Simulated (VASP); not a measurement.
# A VASP study of MnSi (Brownleeite) (optB86b-vdW + U): structure first, properties next, part 5 of 11

How well does optB86b-vdW + U reproduce what experiment finds for MnSi (Brownleeite)? The cell is relaxed first, and properties follow on it. The start is a cell from a database of measured crystal structures.

VASP 6.6.1; optB86b-vdW, DFT+U (Mn d 4 eV), spin-polarised from a ferromagnetic start; plane waves and PAW (Mn_pv, Si).

Still holding for the runs below: The magnetic state follows from one typed start and may not be the lowest. The k-mesh is coarse for a metal. A U on the itinerant d states of such a compound is hard to justify; it moves the bands at the Fermi level and favours large moments.

So far, moment of the cell, from the last line of the log (μB): step 2 (relaxing cell and atoms (optB86b-vdW + U)) 13.6.

**5. Bands along the symmetry lines (optB86b-vdW + U)**

The mesh alone shows little of the dispersion and can miss band extrema, so KPOINTS_OPT adds a path through the symmetry points after the self-consistent cycle.

Contents of INCAR:

```
SYSTEM = MnSi
PREC = Accurate
ENCUT = 400
EDIFF = 1E-06
NELM = 100
ISMEAR = 0
SIGMA = 0.05
LREAL = .FALSE.
ALGO = Normal
GGA = MK
AGGAC = 0
LUSE_VDW = .TRUE.
PARAM1 = 0.1234
PARAM2 = 1
LASPH = .TRUE.
NBANDS = 67
ISPIN = 2
MAGMOM = 3.754 3.754 3.754 3.754 -0.182 -0.182 -0.182 -0.182
LDAU = .TRUE.
LDAUTYPE = 2
LDAUL = 2 -1
LDAUU = 4 0
LDAUJ = 0 0
LDAUPRINT = 1
LMAXMIX = 4
LORBIT = 11
LWAVE = .FALSE.
LCHARG = .FALSE.
KPAR = 4
```

Contents of POSCAR:

```
MnSi
1.0
    4.8892970227      0.0000000000      0.0000000000
    0.0000000000      4.8892970227      0.0000000000
    0.0000000000      0.0000000000      4.8892970227
Mn Si
4 4
Direct
    0.1443272968      0.1443272968      0.1443272968
    0.3556727032      0.8556727032      0.6443272968
    0.6443272968      0.3556727032      0.8556727032
    0.8556727032      0.6443272968      0.3556727032
    0.8441453037      0.8441453037      0.8441453037
    0.6558546963      0.1558546963      0.3441453037
    0.3441453037      0.6558546963      0.1558546963
    0.1558546963      0.3441453037      0.6558546963
```

Contents of KPOINTS:

```
Automatic mesh
0
Gamma
5 5 5
0 0 0
```

Contents of KPOINTS_OPT:

```
Line mode
12
Line-mode
Reciprocal
  0.00000000   0.00000000   0.00000000 GAMMA
  0.00000000   0.50000000   0.00000000 X

  0.00000000   0.50000000   0.00000000 X
  0.50000000   0.50000000   0.00000000 M

  0.50000000   0.50000000   0.00000000 M
  0.00000000   0.00000000   0.00000000 GAMMA

  0.00000000   0.00000000   0.00000000 GAMMA
  0.50000000   0.50000000   0.50000000 R

  0.50000000   0.50000000   0.50000000 R
  0.00000000   0.50000000   0.00000000 X

  0.50000000   0.50000000   0.00000000 M
  0.50000000   0.50000000   0.50000000 R
```

PAW data sets: Mn_pv and Si (PBE family, release 64).

On the command line:

```sh
$ mpirun -np 4 vasp_std
```

Log:

```text
[... set-up lines as in an earlier step ...]
 entering main loop
       N       E                     dE             d eps       ncg     rms          rms(c)
DAV:   1     0.698067545249E+03    0.69807E+03   -0.29041E+04  3012   0.953E+02
DAV:   2     0.190770967446E+02   -0.67899E+03   -0.63058E+03  2956   0.316E+02
DAV:   3    -0.309990999822E+02   -0.50076E+02   -0.47921E+02  3262   0.983E+01
DAV:   4    -0.320209375255E+02   -0.10218E+01   -0.10159E+01  3352   0.136E+01
DAV:   5    -0.320349193862E+02   -0.13982E-01   -0.13979E-01  3296   0.172E+00    0.260E+01
DAV:   6    -0.340433925322E+02   -0.20085E+01   -0.32505E+01  3247   0.485E+01    0.321E+01
DAV:   7    -0.293874562879E+02    0.46559E+01   -0.10775E+01  3307   0.270E+01    0.109E+01
DAV:   8    -0.297915375263E+02   -0.40408E+00   -0.60301E-01  3432   0.348E+00    0.678E+00
DAV:   9    -0.296532451055E+02    0.13829E+00   -0.28132E-01  3488   0.339E+00    0.524E+00
DAV:  10    -0.297986352541E+02   -0.14539E+00   -0.10642E-01  3234   0.200E+00    0.291E+00
DAV:  11    -0.298550144716E+02   -0.56379E-01   -0.25113E-02  3388   0.994E-01    0.604E-01
DAV:  12    -0.298582526599E+02   -0.32382E-02   -0.61665E-03  3258   0.306E-01    0.388E-01
DAV:  13    -0.298593407515E+02   -0.10881E-02   -0.38425E-04  3283   0.104E-01    0.156E-01
DAV:  14    -0.298593943254E+02   -0.53574E-04   -0.98273E-05  3384   0.525E-02    0.112E-01
DAV:  15    -0.298594073388E+02   -0.13013E-04   -0.68178E-05  3443   0.498E-02    0.786E-02
DAV:  16    -0.298594508316E+02   -0.43493E-04   -0.26585E-05  2994   0.292E-02    0.429E-02
DAV:  17    -0.298594672654E+02   -0.16434E-04   -0.76655E-06  3116   0.140E-02    0.137E-02
DAV:  18    -0.298594692564E+02   -0.19910E-05   -0.24073E-06  2488   0.586E-03    0.362E-03
DAV:  19    -0.298594695651E+02   -0.30871E-06   -0.24359E-07  1618   0.232E-03
   1 F= -.29859470E+02 E0= -.29856119E+02  d E =-.670030E-02  mag=    13.5553
 Start KPOINTS_OPT (optional k-point list driver)
k-point batch [1-11\72]
       N       E                     dE             ncg
DAV:   1    -0.157081027610E+03   -0.56930E+04     3028
DAV:   2    -0.740104790876E+04   -0.72440E+04     2956
DAV:   3    -0.792067614320E+04   -0.51963E+03     3236
DAV:   4    -0.793096605599E+04   -0.10290E+02     3413
DAV:   5    -0.793111225269E+04   -0.14620E+00     3304
DAV:   6    -0.793111615269E+04   -0.39000E-02     3322
DAV:   7    -0.793111630219E+04   -0.14950E-03     3320
DAV:   8    -0.793111630906E+04   -0.68706E-05     2930
DAV:   9    -0.793111630940E+04   -0.34435E-06     2192
[...]
k-point batch [67-72\72]
       N       E                     dE             ncg
DAV:   1     0.858815887909E+04   -0.11134E+05     1656
DAV:   2     0.455793302766E+04   -0.40302E+04     1624
DAV:   3     0.426265206909E+04   -0.29528E+03     1796
DAV:   4     0.425632083680E+04   -0.63312E+01     1776
DAV:   5     0.425623293166E+04   -0.87905E-01     1776
DAV:   6     0.425623063828E+04   -0.22934E-02     1761
DAV:   7     0.425623055072E+04   -0.87565E-04     1800
DAV:   8     0.425623054668E+04   -0.40422E-05     1617
DAV:   9     0.425623054648E+04   -0.19606E-06     1088
```

Wall time 92 s (4 MPI ranks of Intel Xeon 6975P-C (Granite Rapids), shared host); peak memory 1.8 GiB.

OUTCAR, selected parts (step 5):

```text
   k-points           NKPTS =     11   k-points in BZ     NKDIM =     11   number of bands    NBANDS=     67

   NELECT =      68.0000    total number of electrons

atom =   1  type =  1  l = 2

 onsite density matrix

spin component  1

  0.8850 -0.0096 -0.0030 -0.0096 -0.0004
 -0.0096  0.8850  0.0018 -0.0096 -0.0024
 -0.0030  0.0018  0.8768  0.0012 -0.0000
 -0.0096 -0.0096  0.0012  0.8850  0.0028
 -0.0004 -0.0024 -0.0000  0.0028  0.8768

spin component  2

  0.1211  0.0065 -0.0046  0.0065  0.0119
  0.0065  0.1211 -0.0080  0.0065 -0.0099
 -0.0046 -0.0080  0.1439  0.0125  0.0000
  0.0065  0.0065  0.0125  0.1211 -0.0020
  0.0119 -0.0099  0.0000 -0.0020  0.1439

 occupancies and eigenvectors

  o =  0.1079  v =  0.0000  0.0000  0.0000  0.0000  0.0000  0.4273  0.3198  0.3852 -0.7470 -0.0936      0.0000  0.0000  0.0000  0.0000  0.0000  0.0000  0.0000  0.0000  0.0000  0.0000
  o =  0.1079  v =  0.0000  0.0000  0.0000  0.0000  0.0000 -0.6159  0.6780  0.0936 -0.0621  0.3852      0.0000  0.0000  0.0000  0.0000  0.0000  0.0000  0.0000  0.0000  0.0000  0.0000
  o =  0.1342  v =  0.0000  0.0000  0.0000  0.0000  0.0000  0.5774  0.5774  0.0000  0.5774 -0.0000      0.0000  0.0000  0.0000  0.0000  0.0000  0.0000  0.0000  0.0000  0.0000  0.0000
  o =  0.1506  v =  0.0000  0.0000  0.0000  0.0000  0.0000  0.0930  0.2219 -0.9154 -0.3150 -0.0703      0.0000  0.0000  0.0000  0.0000  0.0000  0.0000  0.0000  0.0000  0.0000  0.0000
  o =  0.1506  v =  0.0000  0.0000  0.0000  0.0000  0.0000 -0.3100  0.2356  0.0703  0.0744 -0.9154      0.0000  0.0000  0.0000  0.0000  0.0000  0.0000  0.0000  0.0000  0.0000  0.0000
  o =  0.8658  v =  0.5774  0.5774 -0.0000  0.5774  0.0000  0.0000  0.0000  0.0000  0.0000  0.0000      0.0000  0.0000  0.0000  0.0000  0.0000  0.0000  0.0000  0.0000  0.0000  0.0000
  o =  0.8760  v =  0.0018  0.1365 -0.1116 -0.1383  0.9746  0.0000  0.0000  0.0000  0.0000  0.0000      0.0000  0.0000  0.0000  0.0000  0.0000  0.0000  0.0000  0.0000  0.0000  0.0000
  o =  0.8760  v = -0.1587  0.0809 -0.9746  0.0778 -0.1116  0.0000  0.0000  0.0000  0.0000  0.0000      0.0000  0.0000  0.0000  0.0000  0.0000  0.0000  0.0000  0.0000  0.0000  0.0000
  o =  0.8953  v =  0.5375 -0.7830 -0.1474  0.2455  0.1266  0.0000  0.0000  0.0000  0.0000  0.0000      0.0000  0.0000  0.0000  0.0000  0.0000  0.0000  0.0000  0.0000  0.0000  0.0000
  o =  0.8953  v = -0.5938 -0.1686  0.1266  0.7624  0.1474  0.0000  0.0000  0.0000  0.0000  0.0000      0.0000  0.0000  0.0000  0.0000  0.0000  0.0000  0.0000  0.0000  0.0000  0.0000

atom =   2  type =  1  l = 2

 onsite density matrix

spin component  1

  0.8850  0.0096 -0.0030  0.0096 -0.0004
  0.0096  0.8850 -0.0018 -0.0096  0.0024
 -0.0030 -0.0018  0.8768 -0.0012  0.0000
  0.0096 -0.0096 -0.0012  0.8850 -0.0028
 -0.0004  0.0024  0.0000 -0.0028  0.8768

spin component  2

  0.1211 -0.0065 -0.0046 -0.0065  0.0119
 -0.0065  0.1211  0.0080  0.0065  0.0099
 -0.0046  0.0080  0.1439 -0.0125  0.0000
 -0.0065  0.0065 -0.0125  0.1211  0.0020
  0.0119  0.0099  0.0000  0.0020  0.1439

 occupancies and eigenvectors

  o =  0.1079  v =  0.0000  0.0000  0.0000  0.0000  0.0000 -0.6855 -0.0801 -0.2801 -0.6054  0.2805      0.0000  0.0000  0.0000  0.0000  0.0000  0.0000  0.0000  0.0000  0.0000  0.0000
  o =  0.1079  v =  0.0000  0.0000  0.0000  0.0000  0.0000  0.3033  0.7453 -0.2805 -0.4421 -0.2801      0.0000  0.0000  0.0000  0.0000  0.0000  0.0000  0.0000  0.0000  0.0000  0.0000
  o =  0.1342  v =  0.0000  0.0000  0.0000  0.0000  0.0000  0.5774 -0.5774  0.0000 -0.5774  0.0000      0.0000  0.0000  0.0000  0.0000  0.0000  0.0000  0.0000  0.0000  0.0000  0.0000
  o =  0.1506  v =  0.0000  0.0000  0.0000  0.0000  0.0000  0.1969 -0.1240 -0.8808  0.3209  0.2589      0.0000  0.0000  0.0000  0.0000  0.0000  0.0000  0.0000  0.0000  0.0000  0.0000
  o =  0.1506  v =  0.0000  0.0000  0.0000  0.0000  0.0000 -0.2568 -0.2990 -0.2589  0.0421 -0.8808      0.0000  0.0000  0.0000  0.0000  0.0000  0.0000  0.0000  0.0000  0.0000  0.0000
[...]
-0.0096  0.8850 -0.0018  0.0096  0.0024
  0.0030 -0.0018  0.8768  0.0012 -0.0000
  0.0096  0.0096  0.0012  0.8850  0.0028
  0.0004  0.0024 -0.0000  0.0028  0.8768

spin component  2

  0.1211  0.0065  0.0046 -0.0065 -0.0119
  0.0065  0.1211  0.0080 -0.0065  0.0099
  0.0046  0.0080  0.1439  0.0125  0.0000
 -0.0065 -0.0065  0.0125  0.1211 -0.0020
 -0.0119  0.0099  0.0000 -0.0020  0.1439

 occupancies and eigenvectors

  o =  0.1079  v =  0.0000  0.0000  0.0000  0.0000  0.0000  0.6949 -0.5908  0.0064  0.1041  0.3963      0.0000  0.0000  0.0000  0.0000  0.0000  0.0000  0.0000  0.0000  0.0000  0.0000
  o =  0.1079  v =  0.0000  0.0000  0.0000  0.0000  0.0000 -0.2810 -0.4613  0.3963 -0.7424 -0.0064      0.0000  0.0000  0.0000  0.0000  0.0000  0.0000  0.0000  0.0000  0.0000  0.0000
  o =  0.1342  v =  0.0000  0.0000  0.0000  0.0000  0.0000  0.5774  0.5774  0.0000 -0.5774  0.0000      0.0000  0.0000  0.0000  0.0000  0.0000  0.0000  0.0000  0.0000  0.0000  0.0000
  o =  0.1506  v =  0.0000  0.0000  0.0000  0.0000  0.0000 -0.3121  0.2304 -0.0915 -0.0817  0.9135      0.0000  0.0000  0.0000  0.0000  0.0000  0.0000  0.0000  0.0000  0.0000  0.0000
  o =  0.1506  v =  0.0000  0.0000  0.0000  0.0000  0.0000  0.0858  0.2273  0.9135  0.3132  0.0915      0.0000  0.0000  0.0000  0.0000  0.0000  0.0000  0.0000  0.0000  0.0000  0.0000
  o =  0.8658  v =  0.5774  0.5774  0.0000 -0.5774  0.0000  0.0000  0.0000  0.0000  0.0000  0.0000      0.0000  0.0000  0.0000  0.0000  0.0000  0.0000  0.0000  0.0000  0.0000  0.0000
  o =  0.8760  v = -0.0338 -0.1174  0.0876 -0.1512  0.9770  0.0000  0.0000  0.0000  0.0000  0.0000      0.0000  0.0000  0.0000  0.0000  0.0000  0.0000  0.0000  0.0000  0.0000  0.0000
  o =  0.8760  v =  0.1550 -0.1068 -0.9770  0.0482  0.0876  0.0000  0.0000  0.0000  0.0000  0.0000      0.0000  0.0000  0.0000  0.0000  0.0000  0.0000  0.0000  0.0000  0.0000  0.0000
  o =  0.8953  v =  0.4211  0.3795  0.0807  0.8006  0.1768  0.0000  0.0000  0.0000  0.0000  0.0000      0.0000  0.0000  0.0000  0.0000  0.0000  0.0000  0.0000  0.0000  0.0000  0.0000
  o =  0.8953  v = -0.6813  0.7053 -0.1768  0.0240  0.0807  0.0000  0.0000  0.0000  0.0000  0.0000      0.0000  0.0000  0.0000  0.0000  0.0000  0.0000  0.0000  0.0000  0.0000  0.0000

 E-fermi :   8.9460

 spin component 1
 k-point     1 :       0.0000    0.0000    0.0000
  band No.  band energies     occupation
    ...
     35       5.8375      1.00000
     36       5.8375      1.00000
     37       6.3956      1.00000
     38       6.3956      1.00000
     39       6.3956      1.00000
     40       9.2337      0.00000
     41       9.2337      0.00000
     42       9.2337      0.00000
     43      10.0707      0.00000
     44      10.0707      0.00000
    ...

 k-point     2 :       0.2000    0.0000    0.0000
  band No.  band energies     occupation
    ...
     37       6.3275      1.00000
     38       6.3874      1.00000
     39       7.7224      1.00000
     40       8.2237      1.00000
     41       8.5659      1.00000
     42       9.0199      0.01835
     43       9.2351      0.00000
     44      10.5064      0.00000
     45      10.9902      0.00000
     46      11.0513      0.00000
    ...

Total vdW correction in eV:     10.6232447

  Total        0.0308279      0.0308279      0.0308279      0.0000000      0.0000000      0.0000000
  in kB        0.4225864      0.4225864      0.4225864      0.0000000      0.0000000      0.0000000
  external PRESSURE =       0.4225864 kB  Pullay stress =       0.0000000 kB

 POSITION                                       TOTAL-FORCE (eV/Angst)
 -----------------------------------------------------------------------------------
      0.70566      0.70566      0.70566         0.002894      0.002894      0.002894
      1.73899      4.18364      3.15031        -0.002894     -0.002894      0.002894
      3.15031      1.73899      4.18364         0.002894     -0.002894     -0.002894
      4.18364      3.15031      1.73899        -0.002894      0.002894     -0.002894
      4.12728      4.12728      4.12728         0.004185      0.004185      0.004185
      3.20667      0.76202      1.68263        -0.004185     -0.004185      0.004185
      1.68263      3.20667      0.76202         0.004185     -0.004185     -0.004185
      0.76202      1.68263      3.20667        -0.004185      0.004185     -0.004185
 -----------------------------------------------------------------------------------
    total drift:                                0.000001      0.000000      0.000000

  FREE ENERGIE OF THE ION-ELECTRON SYSTEM (eV)
  ---------------------------------------------------
  free  energy   TOTEN  =       -29.8594695651 eV

  energy  without entropy=      -29.8527692642  energy(sigma->0) =      -29.85611941

Total vdW correction in eV:     10.6232258

[... 10 parts as in an earlier step ...]

[... 12 further parts left out ...]
```

This step gave:

```
SCF cycles : 19
bands      : 67
pressure   : 0.04226 GPa
```

Spin up. Electronic bands along the path, in eV, zero at the Fermi level; # counts the bands kept:

```tsv
point	#26	#27	#28	#29	#30	#31	#32	#33
Γ	-2.55	-2.55	0.29	0.29	0.29	1.12	1.12	1.72
0.55 of the way	-2.56	-1.01	-0.71	-0.64	-0.36	0.25	1.76	2.24
X	-2.68	-1.18	-1.18	-0.97	-0.97	2.03	2.03	2.53
0.45 of the way	-2.61	-1.23	-1.23	0.16	0.16	0.85	0.85	1.71
M	-1.76	-1.71	-1.71	-0.44	-0.44	0.44	0.44	3.51
0.55 of the way	-2.42	-1.17	-0.87	-0.36	0.17	0.41	0.93	2.00
Γ	-2.55	-2.55	0.29	0.29	0.29	1.12	1.12	1.72
0.55 of the way	-2.59	-2.19	-0.72	-0.33	0.70	1.34	1.96	2.15
R	-2.91	-2.91	-2.91	3.09	3.09	3.09	3.09	3.83
0.45 of the way	-2.98	-1.75	-1.75	0.52	0.52	2.02	2.02	3.10
X	-2.68	-1.18	-1.18	-0.97	-0.97	2.03	2.03	2.53
jump to M	-1.76	-1.71	-1.71	-0.44	-0.44	0.44	0.44	3.51
0.45 of the way	-2.63	-2.33	-2.33	0.86	0.86	2.00	2.00	3.76
R	-2.91	-2.91	-2.91	3.09	3.09	3.09	3.09	3.83
```

Of the projections kept (Mn, Si), the largest for each band there; the rest of the weight can lie on other orbitals:

```tsv
point	#26	#27	#28	#29	#30	#31	#32	#33
Γ	Mn 0.90	Mn 0.90	Si 0.55	Si 0.55	Si 0.55	Mn 0.57	Mn 0.57	Mn 0.61
X	Mn 0.81	Mn 0.80	Mn 0.80	Mn 0.75	Mn 0.75	Si 0.54	Si 0.54	Si 0.52
M	Mn 0.71	Mn 0.68	Mn 0.68	Mn 0.67	Mn 0.67	Mn 0.69	Mn 0.69	Si 0.59
Γ	Mn 0.90	Mn 0.90	Si 0.55	Si 0.55	Si 0.55	Mn 0.57	Mn 0.57	Mn 0.61
R	Mn 0.94	Mn 0.94	Mn 0.94	Si 0.80	Si 0.80	Si 0.80	Si 0.80	Si 0.70
X	Mn 0.81	Mn 0.80	Mn 0.80	Mn 0.75	Mn 0.75	Si 0.54	Si 0.54	Si 0.52
```

Spin down. The electronic bands at the labelled points (eV, zero at the Fermi level; # counts the bands kept):

```tsv
point	#13	#14	#15	#16	#17	#18	#19	#20
Γ	-0.93	-0.81	-0.81	-0.81	0.03	0.03	0.03	2.15
0.55 of the way	-0.95	-0.43	-0.40	-0.34	0.15	0.25	0.26	1.77
X	-0.54	-0.54	-0.28	-0.28	0.17	0.17	1.32	1.32
0.45 of the way	-1.05	-1.05	0.03	0.03	0.57	0.57	1.41	1.41
M	-0.58	-0.58	0.32	0.32	1.09	1.09	1.36	1.36
0.55 of the way	-0.96	-0.64	-0.25	-0.10	0.18	0.25	0.69	1.74
Γ	-0.93	-0.81	-0.81	-0.81	0.03	0.03	0.03	2.15
0.55 of the way	-0.84	-0.67	-0.46	0.08	0.72	0.81	1.13	1.65
R	-0.47	-0.47	-0.47	-0.47	1.63	1.63	1.63	1.63
0.45 of the way	-0.75	-0.75	-0.04	-0.04	0.96	0.96	1.49	1.49
X	-0.54	-0.54	-0.28	-0.28	0.17	0.17	1.32	1.32
jump to M	-0.58	-0.58	0.32	0.32	1.09	1.09	1.36	1.36
0.45 of the way	-0.50	-0.50	0.12	0.12	1.26	1.26	1.47	1.47
R	-0.47	-0.47	-0.47	-0.47	1.63	1.63	1.63	1.63
```

Of the projections kept (Mn, Si), the largest for each band there; the rest of the weight can lie on other orbitals:

```tsv
point	#13	#14	#15	#16	#17	#18	#19	#20
Γ	Mn 0.76	Mn 0.70	Mn 0.70	Mn 0.70	Mn 0.98	Mn 0.98	Mn 0.98	Mn 0.96
X	Mn 0.77	Mn 0.77	Mn 0.83	Mn 0.83	Mn 0.87	Mn 0.87	Mn 0.96	Mn 0.96
M	Mn 0.84	Mn 0.84	Mn 0.82	Mn 0.82	Mn 0.92	Mn 0.92	Mn 0.98	Mn 0.98
Γ	Mn 0.76	Mn 0.70	Mn 0.70	Mn 0.70	Mn 0.98	Mn 0.98	Mn 0.98	Mn 0.96
R	Mn 0.77	Mn 0.77	Mn 0.77	Mn 0.77	Mn 0.94	Mn 0.94	Mn 0.94	Mn 0.94
X	Mn 0.77	Mn 0.77	Mn 0.83	Mn 0.83	Mn 0.87	Mn 0.87	Mn 0.96	Mn 0.96
```

There is no gap at this level.

Spin up: of the bands kept, 3 cross the Fermi level on this path. Spin down: of the bands kept, 3 cross the Fermi level on this path.

[end of part 5 of 11]

[Lines on the potential files, build, host, timing and source positions are cut from VASP's logs without a mark.]

[Logs are printed without paths, hosts, clocks, repeated set-up lines and the standing remarks that a program may print on its own settings, such as how far it seeks lower states.]

[Hosts, paths, dates, database ids (printed as entryN), source tags and the programs' standing remarks are cut or masked in the printed files.]

[A measured line is paired with the nearest computed mode of its activity, which favours agreement.]

[In band tables of VASP the shares of atoms and orbitals are scaled to a sum of 1 inside the atoms' spheres.]
